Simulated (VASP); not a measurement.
Method: PBE GGA, VASP's PBE PAW potentials (set 64) (plane waves; VASP 6.6.1).

Input for VASP

**INCAR**
```
! general
SYSTEM  = AlN
PREC    = Accurate
ENCUT   = 620   ! plane-wave cut-off (eV)
LREAL   = F
LASPH   = T

! electronic loop
EDIFF   = 1E-6   ! SCF stop (eV)
NELM    = 100   ! most electronic steps
ALGO    = Normal   ! blocked Davidson

! smearing
ISMEAR  = 0
SIGMA   = 0.05

! functional
GGA     = PE   ! PBE

! ions
IBRION  = 2   ! conjugate gradients
NSW     = 40
ISIF    = 3
EDIFFG  = -0.02
PSTRESS = 450

! output
LWAVE   = F
LCHARG  = F
```

POSCAR:
```
AlN
1
    1.4881500325    -2.5775514420     0.0000000000
    1.4881500325     2.5775514420     0.0000000000
    0.0000000000    -0.0000000000     4.6823885458
Al N
2 2
Direct
  0.6666670000   0.3333330000   0.4974278992
  0.3333330000   0.6666670000   0.9974278992
  0.6666670000   0.3333330000   0.8845721008
  0.3333330000   0.6666670000   0.3845721008
```

KPOINTS:
```
Automatic mesh
0
Gamma
9 9 5
0 0 0
```

POTCAR, in this order: Al N (PBE.64 set). Program: vasp_std.

Output

**OSZICAR**
```
       N       E                     dE             d eps       ncg     rms          rms(c)
DAV:   1     0.643418501861E+02    0.64342E+02   -0.87743E+03   864   0.141E+03
DAV:   2    -0.299685676419E+02   -0.94310E+02   -0.86724E+02  1220   0.274E+02
DAV:   3    -0.343578652421E+02   -0.43893E+01   -0.43703E+01  1132   0.627E+01
DAV:   4    -0.343899151630E+02   -0.32050E-01   -0.32041E-01  1000   0.627E+00
DAV:   5    -0.343903080282E+02   -0.39287E-03   -0.39286E-03  1108   0.688E-01    0.133E+01
DAV:   6    -0.290171988579E+02    0.53731E+01   -0.16647E+01  1040   0.351E+01    0.471E+00
DAV:   7    -0.289810648839E+02    0.36134E-01   -0.88926E-01  1024   0.835E+00    0.314E+00
DAV:   8    -0.289714977524E+02    0.95671E-02   -0.71498E-02   980   0.291E+00    0.418E-01
DAV:   9    -0.289674836742E+02    0.40141E-02   -0.17366E-02  1108   0.104E+00    0.227E-01
DAV:  10    -0.289679469245E+02   -0.46325E-03   -0.19387E-03   996   0.377E-01    0.146E-01
DAV:  11    -0.289678524971E+02    0.94427E-04   -0.32098E-04  1016   0.155E-01    0.246E-02
DAV:  12    -0.289678543805E+02   -0.18834E-05   -0.74456E-06  1016   0.303E-02    0.465E-03
DAV:  13    -0.289678542725E+02    0.10796E-06   -0.38819E-06   960   0.173E-02
   1 F= -.18878731E+02 E0= -.18878731E+02  d E =-.188787E+02
```

### OUTCAR
```
------------------------ aborting loop because EDIFF is reached ----------------------------------------
  FORCE on cell =-STRESS in cart. coord.  units (eV):
  Direction    XX          YY          ZZ          XY          YZ          ZX
  --------------------------------------------------------------------------------------
  Total       10.0877013     10.0877011     10.1147488      0.0000000      0.0000000      0.0000000
  in kB      449.9365675    449.9365592    451.1429534      0.0000000      0.0000000      0.0000000
  external PRESSURE =       0.3386934 kB  Pullay stress =     450.0000000 kB
  volume of cell :       35.92
      direct lattice vectors                 reciprocal lattice vectors
     1.488150033 -2.577551442  0.000000000     0.335987628 -0.193982549  0.000000000
     1.488150033  2.577551442  0.000000000     0.335987628  0.193982549  0.000000000
     0.000000000  0.000000000  4.682388546     0.000000000  0.000000000  0.213566215
  FREE ENERGIE OF THE ION-ELECTRON SYSTEM (eV)
  ---------------------------------------------------
  free  energy   TOTEN  =       -28.9678542725 eV

  energy  without entropy=      -28.9678542725  energy(sigma->0) =      -28.96785427
  enthalpy is  TOTEN    =       -18.8787308358 eV   P V=       10.0891234367

 reached required accuracy - stopping structural energy minimisation
```
(Selected blocks of OUTCAR.)

The compound is AlN in the wurtzite structure. It was relaxed first under an external pressure of 45 GPa. At this pressure the stable phase of AlN is rocksalt, so the wurtzite cell here is metastable: the relaxation keeps the structure type it starts from.
